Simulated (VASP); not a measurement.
# Si (Fd-3m) in VASP: G0W0 quasiparticle levels with PBE

Aim: the G0W0 quasiparticle levels of Si with PBE.

All numbers are computed with VASP 6.6.1; they aren't measurements. Logs are shortened: lines on timing, memory, paths and dates and some standing lists are left out, and cuts for length are marked.

### 1 The cell of the first run

The structure is cubic, space group Fd-3m (No. 227). The conventional cell has a = 5.444 Å, b = 5.444 Å, c = 5.444 Å, α = 90.00°, β = 90.00°, γ = 90.00°. Si (site symmetry -43m) has 4 Si at 2.36 Å within 3.1 Å.

### 2 G0W0 quasiparticle levels, PBE

Input file POSCAR:

```
Si
1.0
    0.0000000000      2.7221188962      2.7221188962
    2.7221188962      0.0000000000      2.7221188962
    2.7221188962      2.7221188962      0.0000000000
Si
2
Direct
    0.0000000000      0.0000000000      0.0000000000
    0.2500000000      0.2500000000      0.2500000000
```

Input file INCAR.step1:

```
ALGO = Normal
EDIFF = 1E-8
ENCUT = 500
GGA = PE
ISMEAR = 0
LASPH = True
LCHARG = False
LREAL = False
LWAVE = True
NELM = 100
PREC = Accurate
SIGMA = 0.01
```

Input file INCAR.step2:

```
ALGO = Exact
EDIFF = 1E-8
ENCUT = 500
GGA = PE
ISMEAR = 0
ISTART = 1
LASPH = True
LCHARG = False
LOPTICS = True
LREAL = False
LWAVE = True
NBANDS = 94
NELM = 1
PREC = Accurate
SIGMA = 0.01
```

Input file INCAR.step3:

```
ALGO = EVGW0
EDIFF = 1E-8
ENCUT = 500
ENCUTGW = 60.0
GGA = PE
ISMEAR = 0
ISTART = 1
LASPH = True
LCHARG = False
LREAL = False
LWAVE = False
NBANDS = 94
NBANDSGW = 12
NELMGW = 1
NOMEGA = 48
PREC = Accurate
PRECFOCK = Fast
SIGMA = 0.01
```

Input file KPOINTS:

```
k-points
0
Gamma
  4 4 4
```

Potentials or basis: VASP PAW PBE potentials, release 64 (Si_GW).

Run with:

```sh
$ cat potpaw_PBE.64/Si_GW/POTCAR > POTCAR
$ cp INCAR.step1 INCAR
$ mpirun -np 1 vasp_std > vasp.out
$ cp INCAR.step2 INCAR
$ mpirun -np 1 vasp_std > vasp.out
$ cp INCAR.step3 INCAR
$ mpirun -np 1 vasp_std > vasp.out
```

OUTCAR:

```text
EDIFF = 1E-8
   ENCUT = 500
   ENCUTGW = 60.0
   GGA = PE
   ISMEAR = 0
   ISTART = 1
   LASPH = True
   LREAL = False
   NELMGW = 1
   PREC = Accurate
   PRECFOCK = Fast

 ion  position               nearest neighbor table
   1  0.000  0.000  0.000-   2 2.36   2 2.36   2 2.36   2 2.36
   2  0.250  0.250  0.250-   1 2.36   1 2.36   1 2.36   1 2.36

  LATTYP: Found a face centered cubic cell.
 ALAT       =     5.4442377924

  Lattice vectors:

 A1 = (   0.0000000000,   2.7221188962,   2.7221188962)
 A2 = (   2.7221188962,   0.0000000000,   2.7221188962)
 A3 = (   2.7221188962,   2.7221188962,   0.0000000000)

Analysis of symmetry for initial positions (statically):
=====================================================================
 Subroutine PRICEL returns:
 Original cell was already a primitive cell.

 Routine SETGRP: Setting up the symmetry group for a
 face centered cubic supercell.

 Subroutine GETGRP returns: Found 48 space group operations
 (whereof 24 operations were pure point group operations)
 out of a pool of 48 trial point group operations.

The static configuration has the point symmetry T_d .
 The point group associated with its full space group is O_h .

Analysis of symmetry for dynamics (positions and initial velocities):
=====================================================================
 Subroutine PRICEL returns:
 Original cell was already a primitive cell.

 Routine SETGRP: Setting up the symmetry group for a
 face centered cubic supercell.

 Subroutine GETGRP returns: Found 48 space group operations
 (whereof 24 operations were pure point group operations)
 out of a pool of 48 trial point group operations.

The dynamic configuration has the point symmetry T_d .
 The point group associated with its full space group is O_h .

 Subroutine INISYM returns: Found 48 space group operations
 (whereof 24 operations are pure point group operations),
 and found     1 'primitive' translations

----------------------------------------------------------------------------------------

                                     Primitive cell

  volume of cell :      40.3414

  direct lattice vectors                    reciprocal lattice vectors
     0.000000000  2.722118896  2.722118896    -0.183680441  0.183680441  0.183680441
     2.722118896  0.000000000  2.722118896     0.183680441 -0.183680441  0.183680441
     2.722118896  2.722118896  0.000000000     0.183680441  0.183680441 -0.183680441

  length of vectors
     3.849657461  3.849657461  3.849657461     0.318143857  0.318143857  0.318143857

  position of ions in fractional coordinates (direct lattice)
     0.000000000  0.000000000  0.000000000
     0.250000000  0.250000000  0.250000000

  ion indices of the primitive-cell ions
   primitive index   ion index
                 1           1
                 2           2

----------------------------------------------------------------------------------------

 KPOINTS: k-points

Automatic generation of k-mesh.
 Grid dimensions read from file:
 generate k-points for:    4    4    4

 Generating k-lattice:

  Cartesian coordinates                     Fractional coordinates (reciprocal lattice)
    -0.045920110  0.045920110  0.045920110     0.250000000  0.000000000  0.000000000
     0.045920110 -0.045920110  0.045920110     0.000000000  0.250000000  0.000000000
     0.045920110  0.045920110 -0.045920110     0.000000000  0.000000000  0.250000000

  Length of vectors
     0.079535964  0.079535964  0.079535964

  Shift w.r.t. Gamma in fractional coordinates (k-lattice)
     0.000000000  0.000000000  0.000000000

 Subroutine IBZKPT returns following result:
 ===========================================

 Found      8 irreducible k-points:

 Following reciprocal coordinates:
            Coordinates               Weight
  0.000000  0.000000  0.000000      1.000000
  0.250000  0.000000  0.000000      8.000000
  0.500000  0.000000  0.000000      4.000000
  0.250000  0.250000  0.000000      6.000000
  0.500000  0.250000  0.000000     24.000000
 -0.250000  0.250000  0.000000     12.000000
  0.500000  0.500000  0.000000      3.000000
 -0.250000  0.500000  0.250000      6.000000
   k-points           NKPTS =      8   k-points in BZ     NKDIM =     64   number of bands    NBANDS=     94
   number of dos      NEDOS =    301   number of ions     NIONS =      2
   total plane-waves  NPLWV =  21952
   dimension x,y,z NGX =    28 NGY =   28 NGZ =   28
   dimension x,y,z NGXF=    56 NGYF=   56 NGZF=   56
   ions per type =               2
   NGX,Y,Z   is equivalent  to a cutoff of  12.09, 12.09, 12.09 a.u.
   NGXF,Y,Z  is equivalent  to a cutoff of  24.18, 24.18, 24.18 a.u.
 SYSTEM =  unknown system
   PREC   = accura    normal or accurate (medium, high low for compatibility)
   ISTART =      1    job   : 0-new  1-cont  2-samecut
   ICHARG =      0    charge: 1-file 2-atom 10-const
   ISPIN  =      1    spin polarized calculation?
   LNONCOLLINEAR =      F non collinear calculations
   LSORBIT =      F    spin-orbit coupling
   LASPH  =      T    aspherical Exc in radial PAW
   ENCUT  =  500.0 eV  36.75 Ry    6.06 a.u.   7.02  7.02  7.02*2*pi/ulx,y,z
   NELM   =     60;   NELMIN=  2; NELMDL=  0     # of ELM steps
   EDIFF  = 0.1E-07   stopping-criterion for ELM
   LREAL  =      F    real-space projection
   EDIFFG = 0.1E-06   stopping-criterion for IOM
   NSW    =      0    number of steps for IOM
   IBRION =     -1    ionic relax: 0-MD 1-quasi-New 2-CG
   NFREE  =      0    steps in history (QN), initial steepest desc. (CG)
   ISIF   =      0    stress and relaxation
   ISYM   =      3    0-nonsym 1-usesym 2-fastsym
   POTIM  = 0.5000    time-step for ionic-motion
   TEBEG  =    0.0;   TEEND  =   0.0 temperature during run
   PSTRESS=    0.0 pullay stress
   NELECT =       8.0000    total number of electrons
   NUPDOWN=      -1.0000    fix difference up-down
   EMIN   =  10.00;   EMAX   =-10.00  energy-range for DOS
   EFERMI =   0.00;   METHOD = LEGACY
   ISMEAR =     0;   SIGMA  =   0.01  broadening in eV -4-tet -1-fermi 0-gaus
   EFERMI_NEDOS =   21; number of points for ismear=-14 and -15
   IALGO  =     38    algorithm
   IMIX   =      4    mixing-type and parameters
     AMIX     =   0.40;   BMIX     =  1.00
     AMIX_MAG =   1.60;   BMIX_MAG =  1.00
  volume/ion in A,a.u.               =      20.17       136.12
  Fermi-wavevector in a.u.,A,eV,Ry     =   0.954672  1.804069 12.400344  0.911400
  Thomas-Fermi vector in A             =   2.083440
   LORBIT       =      0    0 simple, 1 ext, 2 COOP (PROOUT), +10 PAW based schemes
   GGA     = PE    functional components
   LHFCALC =     T    Hartree Fock is set to
   PRECFOCK=fast      Normal, Fast or Accurate (Low or Medium for compatibility)
   ENCUT4O =  -1.0   cutoff for four orbital integrals eV
   NKREDX  =     1    reduce k-point grid by
   NKREDY  =     1    reduce k-point grid by
   NKREDZ  =     1    reduce k-point grid by
   AEXX    =    1.0000 exact exchange contribution
   HFSCREEN=    0.0000 screening length (either q_TF or 0.3 A-1)
   HFSCREENC=   0.0000 screening length for correlation (either q_TF or 0.3 A-1)
   ENCUTFOCK=  -1.0 apply spherical cutoff to Coloumb kernel
   IVDW    =     0    specifies the selected vdW correction
   LEPSILON=     F    determine dielectric tensor
   LRPA    =     F    only Hartree local field effects (RPA)
   LRPAFORCE           =     F    calculate RPA forces
   ENCUTGW             =  60.0    cutoff for response function in eV
   ENCUTGWSOFT         =  48.0    soft cutoff for Coulomb kernel in GW response function in eV
   ENCUTLF             =  -1.0    cutoff for local field effects
   NELMGW              =     1    number of iterations in solving QP/BSE equation
   NELMHF              =     1    number of iterations in the inner HF iteration
   NKREDLFX            =     1    NKREDLFY  =   1   NKREDLFZ  =   1
 non-spin polarized calculation
 Gauss-broadening in eV      SIGMA  =   0.01
  energy-cutoff  :      500.00
  volume of cell :       40.34
 maximum number of plane-waves:      1036
  NGX = 16; NGY = 16; NGZ = 16
   NGX = 13   NGY = 13   NGZ = 13
 maximum number of plane-waves:        51
 NGX is ok and might be reduce to    10

 QP shifts <psi_nk| G(iteration)W_0 |psi_nk>: iteration 1
 for sc-GW calculations column KS-energies equals QP-energies in previous step
 and V_xc(KS)=  KS-energies - (<T + V_ion + V_H > + <T+V_H+V_ion>^1  + <V_x>^1)

 k-point   1 :       0.0000    0.0000    0.0000
  band No.  KS-energies  QP-energies   sigma(KS)   V_xc(KS)     V^pw_x(r,r')   Z            occupation Imag(sigma)

      1      -6.4855      -6.7601     -10.8446     -10.4400     -17.4657       0.6785       2.0000       1.2361
      2       5.4339       5.2367     -11.6582     -11.4007     -13.0141       0.7655       2.0000       0.1061
      3       5.4339       5.2367     -11.6582     -11.4007     -13.0141       0.7655       2.0000       0.1061
      4       5.4339       5.2367     -11.6582     -11.4007     -13.0141       0.7655       2.0000       0.1061
      5       7.9750       8.2688      -9.6959     -10.0839      -5.5639       0.7573       0.0000      -0.0467
      6       7.9750       8.2688      -9.6959     -10.0839      -5.5639       0.7573       0.0000      -0.0467
      7       7.9750       8.2688      -9.6959     -10.0839      -5.5639       0.7573       0.0000      -0.0467
      8       8.7111       9.2254     -10.3623     -11.0471      -5.8606       0.7510       0.0000      -0.0738
      9      13.1330      13.4865      -9.5067      -9.9885      -4.1855       0.7339       0.0000      -0.1739
     10      13.1330      13.4865      -9.5067      -9.9885      -4.1855       0.7339       0.0000      -0.1739
     11      13.3599      13.1774      -7.9432      -7.7047      -2.5874       0.7654       0.0000      -0.2804
     12      16.6356      16.5231      -8.4552      -8.3072      -2.2325       0.7599       0.0000      -0.5785

 k-point   2 :       0.2500    0.0000    0.0000
  band No.  KS-energies  QP-energies   sigma(KS)   V_xc(KS)     V^pw_x(r,r')   Z            occupation Imag(sigma)

      1      -5.6907      -5.9654     -10.9328     -10.5217     -17.2073       0.6682       2.0000       1.1011
      2       1.5131       1.2171     -11.1102     -10.7008     -13.7787       0.7231       2.0000       0.1899
      3       4.6751       4.4413     -11.4707     -11.1613     -12.9750       0.7559       2.0000       0.1127
      4       4.6751       4.4413     -11.4707     -11.1613     -12.9750       0.7559       2.0000       0.1127
      5       7.4263       7.7253      -9.7476     -10.1415      -5.6933       0.7592       0.0000      -0.0429
      6       8.9164       9.2244      -9.7087     -10.1200      -5.3246       0.7489       0.0000      -0.0686
      7       8.9164       9.2244      -9.7087     -10.1200      -5.3246       0.7489       0.0000      -0.0686
      8      12.2893      12.6452     -10.1208     -10.6068      -4.8292       0.7323       0.0000      -0.1894
      9      12.6093      12.8587      -9.2568      -9.5929      -3.9912       0.7420       0.0000      -0.2032
     10      12.6093      12.8587      -9.2568      -9.5929      -3.9912       0.7420       0.0000      -0.2032
     11      14.3939      14.2303      -8.0801      -7.8625      -2.4030       0.7522       0.0000      -0.3517
     12      17.2209      17.2208      -8.6702      -8.6702      -2.5935       0.7347       0.0000      -0.5455
[... 68 lines left out ...]
      1      -2.3656      -2.6189     -11.2182     -10.8557     -16.0037       0.6987       2.0000       0.5927
      2      -2.3656      -2.6189     -11.2182     -10.8557     -16.0037       0.6987       2.0000       0.5927
      3       2.5917       2.2434     -11.1222     -10.6457     -13.4143       0.7308       2.0000       0.1548
      4       2.5917       2.2434     -11.1222     -10.6457     -13.4143       0.7308       2.0000       0.1548
      5       6.1416       6.2240      -8.8469      -8.9535      -5.0216       0.7729       0.0000      -0.0405
      6       6.1416       6.2240      -8.8469      -8.9535      -5.0216       0.7729       0.0000      -0.0405
      7      15.4666      15.8133     -10.2807     -10.7603      -3.6989       0.7231       0.0000      -0.5364
      8      15.4666      15.8133     -10.2807     -10.7603      -3.6989       0.7231       0.0000      -0.5364
      9      16.3790      16.7508     -10.0014     -10.4979      -3.9854       0.7488       0.0000      -0.5401
     10      16.3790      16.7508     -10.0014     -10.4979      -3.9854       0.7488       0.0000      -0.5401
     11      17.9066      18.2506      -9.6364     -10.1022      -3.2817       0.7387       0.0000      -0.6936
     12      17.9066      18.2506      -9.6364     -10.1022      -3.2817       0.7387       0.0000      -0.6936

 k-point   8 :      -0.2500    0.5000    0.2500
  band No.  KS-energies  QP-energies   sigma(KS)   V_xc(KS)     V^pw_x(r,r')   Z            occupation Imag(sigma)

      1      -2.2043      -2.4417     -11.3192     -10.9796     -16.0619       0.6990       2.0000       0.5740
      2      -2.2043      -2.4417     -11.3192     -10.9796     -16.0619       0.6990       2.0000       0.5740
      3       1.5999       1.2039     -10.5471     -10.0058     -12.9020       0.7316       2.0000       0.1641
      4       1.5999       1.2039     -10.5471     -10.0058     -12.9020       0.7316       2.0000       0.1641
      5       9.6948       9.8673      -9.3364      -9.5642      -4.8825       0.7574       0.0000      -0.0924
      6       9.6948       9.8673      -9.3364      -9.5642      -4.8825       0.7574       0.0000      -0.0924
      7      10.3947      10.7175      -9.6707     -10.1064      -4.6787       0.7407       0.0000      -0.1309
      8      10.3947      10.7175      -9.6707     -10.1064      -4.6787       0.7407       0.0000      -0.1309
      9      15.9580      16.3244     -10.1918     -10.6908      -3.8805       0.7342       0.0000      -0.5399
     10      15.9580      16.3244     -10.1918     -10.6908      -3.8805       0.7342       0.0000      -0.5399
     11      18.3977      18.7561      -9.9362     -10.4240      -3.3861       0.7346       0.0000      -0.7297
     12      18.3977      18.7561      -9.9362     -10.4240      -3.3861       0.7346       0.0000      -0.7297
```

It took 2.7 min on 1 thread of AMD EPYC 7R13, shared host; peak memory 0.32 GiB.

Results:

```
Band gap on the k mesh, mean-field level : 0.71 eV, indirect (least direct gap 2.54 eV)
Quasiparticle gap                        : 0.99 eV
Least direct quasiparticle gap           : 3.03 eV
```

Caveat: the k points lie up to 0.50 Å⁻¹ apart; bands, screening cutoff and mesh are small and nothing is extrapolated, so the quasiparticle values aren't converged. A k mesh can miss the band edges.
